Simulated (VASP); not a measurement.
These are PBE GGA, VASP's PBE PAW potentials (set 64) (plane waves; VASP) values and carry that method's errors.

Input for VASP

### KPOINTS
```
Automatic mesh
0
Gamma
8 8 5
0 0 0
```

INCAR:
```
ISMEAR = 1   ! Methfessel-Paxton
GGA = PE
ISPIN = 2   ! spin-polarised
LWAVE = .FALSE.
ISIF = 2
LCHARG = .FALSE.
ENCUT = 400
NUPDOWN = 0
LMAXMIX = 4   ! l cut-off of mixed one-centre charges
NELM = 100
SIGMA = 0.1   ! width (eV)
MAGMOM = 2*3.6 2*0.0
LORBIT = 10
PREC = Accurate
LREAL = .FALSE.   ! projection in real space or not
ALGO = Normal   ! blocked Davidson
SYSTEM = MnAs
LASPH = .TRUE.
EDIFF = 1E-6   ! SCF stop (eV)
```

File POSCAR:
```
MnAs
1.0
  1.8972000000  -3.2860460000   0.0000000000
  1.8972000000   3.2860460000   0.0000000000
  0.0000000000   0.0000000000   5.8140000000
Mn As
2 2
Direct
  0.0000000000   0.0000000000   0.5000000000
  0.0000000000   0.0000000000   0.0000000000
  0.3333330000   0.6666670000   0.2500000000
  0.6666670000   0.3333330000   0.7500000000
```

POTCAR, in this order: Mn_pv As (PBE.64 set). Program: vasp_std.

Output of the run:

### OSZICAR
```
       N       E                     dE             d eps       ncg     rms          rms(c)
DAV:   1     0.289150878752E+03    0.28915E+03   -0.17492E+04  3528   0.121E+03
DAV:   2    -0.783565825400E+01   -0.29699E+03   -0.28753E+03  3180   0.359E+02
DAV:   3    -0.249574749104E+02   -0.17122E+02   -0.16561E+02  3676   0.913E+01
DAV:   4    -0.253680357967E+02   -0.41056E+00   -0.40793E+00  3422   0.133E+01
DAV:   5    -0.253735982704E+02   -0.55625E-02   -0.55588E-02  3546   0.182E+00    0.328E+01
DAV:   6    -0.367313450295E+02   -0.11358E+02   -0.74690E+01  3266   0.756E+01    0.377E+01
DAV:   7    -0.263085728731E+02    0.10423E+02   -0.87336E+01  3228   0.664E+01    0.953E+00
DAV:   8    -0.260417797667E+02    0.26679E+00   -0.34142E+00  3244   0.117E+01    0.321E+00
DAV:   9    -0.259980985434E+02    0.43681E-01   -0.15719E-01  3504   0.276E+00    0.161E+00
DAV:  10    -0.259907538992E+02    0.73446E-02   -0.18686E-02  3410   0.102E+00    0.735E-01
DAV:  11    -0.259905459827E+02    0.20792E-03   -0.11342E-02  3320   0.633E-01    0.192E-01
DAV:  12    -0.259917536640E+02   -0.12077E-02   -0.24908E-03  3344   0.266E-01    0.176E-01
DAV:  13    -0.259917991813E+02   -0.45517E-04   -0.15710E-04  3236   0.124E-01    0.168E-01
DAV:  14    -0.259908771657E+02    0.92202E-03   -0.11557E-03  3358   0.186E-01    0.160E-01
DAV:  15    -0.259902287123E+02    0.64845E-03   -0.11952E-03  4174   0.155E-01    0.150E-01
DAV:  16    -0.259901133445E+02    0.11537E-03   -0.64455E-04  3650   0.123E-01    0.142E-01
DAV:  17    -0.259900151184E+02    0.98226E-04   -0.23929E-04  3854   0.638E-02    0.129E-01
DAV:  18    -0.259898207805E+02    0.19434E-03   -0.65258E-04  3582   0.116E-01    0.113E-01
DAV:  19    -0.259897504763E+02    0.70304E-04   -0.23470E-04  4024   0.600E-02    0.101E-01
DAV:  20    -0.259897437628E+02    0.67135E-05   -0.37653E-05  3092   0.305E-02    0.940E-02
DAV:  21    -0.259896632564E+02    0.80506E-04   -0.20025E-04  3652   0.648E-02    0.837E-02
DAV:  22    -0.259896079599E+02    0.55296E-04   -0.16017E-04  4066   0.533E-02    0.743E-02
DAV:  23    -0.259895270901E+02    0.80870E-04   -0.31265E-04  3796   0.774E-02    0.629E-02
DAV:  24    -0.259892988015E+02    0.22829E-03   -0.13984E-03  3608   0.178E-01    0.508E-02
DAV:  25    -0.259892351024E+02    0.63699E-04   -0.13030E-03  4048   0.152E-01    0.412E-02
DAV:  26    -0.259894433807E+02   -0.20828E-03   -0.73360E-05  3144   0.795E-02    0.111E-02
DAV:  27    -0.259894566116E+02   -0.13231E-04   -0.13271E-05  2974   0.299E-02    0.480E-03
DAV:  28    -0.259894564332E+02    0.17841E-06   -0.58493E-06  1738   0.141E-02
   1 F= -.25989456E+02 E0= -.25989996E+02  d E =0.161979E-02  mag=    -0.0000
```

OUTCAR:
```
------------------------ aborting loop because EDIFF is reached ----------------------------------------
  FORCE on cell =-STRESS in cart. coord.  units (eV):
  Direction    XX          YY          ZZ          XY          YZ          ZX
  --------------------------------------------------------------------------------------
  Total      -10.0767655    -10.0767606    -11.3939564     -0.0000000      0.0000000      0.0000000
  in kB     -222.7101223   -222.7100149   -251.8218187     -0.0000000      0.0000000      0.0000000
  external PRESSURE =    -232.4139853 kB  Pullay stress =       0.0000000 kB
  volume of cell :       72.49
      direct lattice vectors                 reciprocal lattice vectors
     1.897200000 -3.286046000  0.000000000     0.263546279 -0.152158552  0.000000000
     1.897200000  3.286046000  0.000000000     0.263546279  0.152158552  0.000000000
     0.000000000  0.000000000  5.814000000     0.000000000  0.000000000  0.171998624
 POSITION                                       TOTAL-FORCE (eV/Angst)
 -----------------------------------------------------------------------------------
      0.00000      0.00000      2.90700         0.000000     -0.000000      0.000000
      0.00000      0.00000      0.00000         0.000000     -0.000000      0.000000
      1.89720      1.09535      1.45350         0.000000     -0.000000     -0.000000
      1.89720     -1.09535      4.36050        -0.000000      0.000000      0.000000
 -----------------------------------------------------------------------------------
    total drift:                                0.000000      0.000000      0.000000
  FREE ENERGIE OF THE ION-ELECTRON SYSTEM (eV)
  ---------------------------------------------------
  free  energy   TOTEN  =       -25.9894564332 eV

  energy  without entropy=      -25.9910762271  energy(sigma->0) =      -25.98999636

 total charge

# of ion       s       p       d       tot
------------------------------------------
    1        0.248   6.186   5.120  11.555
    2        0.248   6.186   5.120  11.555
    3        1.214   1.417   0.050   2.681
    4        1.214   1.417   0.050   2.681
--------------------------------------------------
tot          2.925  15.206  10.340  28.471

 magnetization (x)

# of ion       s       p       d       tot
------------------------------------------
    1        0.000  -0.000   0.000   0.000
    2        0.000  -0.000   0.000   0.000
    3       -0.000  -0.000   0.000  -0.000
    4       -0.000  -0.000   0.000  -0.000
--------------------------------------------------
tot         -0.000  -0.000   0.000   0.000
```
(Selected blocks of OUTCAR.)

File OUTCAR:
```
 val. band max:        5.6015398254   @ k =   0.1250   0.1250   0.0000

 cond. band min:       5.6075935555   @ k =   0.5000   0.0000   0.2000


 Fermi energy:         5.6026703602

 spin component 1

 k-point     1 :       0.0000    0.0000    0.0000
  band No.  band energies     occupation
      1     -42.2474      1.00000
      2     -42.1675      1.00000
      3     -42.0555      1.00000
      4     -42.0555      1.00000
      5     -42.0480      1.00000
      6     -42.0480      1.00000
      7      -6.7923      1.00000
      8      -4.6391      1.00000
      9       0.1858      1.00000
     10       2.8834      1.00000
     11       2.8834      1.00000
     12       3.9428      1.00000
     13       4.7049      1.00000
     14       4.7049      1.00000
     15       4.9782      1.00000
     16       4.9782      1.00000
     17       5.7239     -0.03543
     18       5.7239     -0.03543
     19       6.3995     -0.00000
     20       6.3995     -0.00000
     21       6.8082     -0.00000
     22       7.1959     -0.00000
     23       9.2070      0.00000
     24       9.2070      0.00000
     25       9.7641      0.00000
     26      10.5836      0.00000

 k-point     2 :       0.1250    0.0000    0.0000
  band No.  band energies     occupation
      1     -42.2473      1.00000
      2     -42.1675      1.00000
      3     -42.0564      1.00000
      4     -42.0558      1.00000
      5     -42.0484      1.00000
      6     -42.0482      1.00000
      7      -6.6245      1.00000
      8      -4.5993      1.00000
      9       0.3985      1.00000
     10       2.7493      1.00000
     11       2.9106      1.00000
     12       3.7536      1.00000
     13       4.3510      1.00000
     14       4.5025      1.00000
     15       4.6283      1.00000
     16       5.0499      1.00000
     17       5.6602      0.09139
     18       5.7201     -0.03504
     19       5.8482     -0.00141
     20       6.3766     -0.00000
...
```

The moments were started parallel, but NUPDOWN = 0 holds the total moment at zero, and the run ended non-magnetic, with no moment on any site. MnAs is a ferromagnet, so this is not its ground state, and the energy, stress and bands above belong to the non-magnetic state. Other spin orders were not tried in this run.

The compound is MnAs in the NiAs type structure. The cell was not relaxed at this level. The run is one of a series of settings (NUPDOWN = 0 against the base run), some of them coarse on purpose.
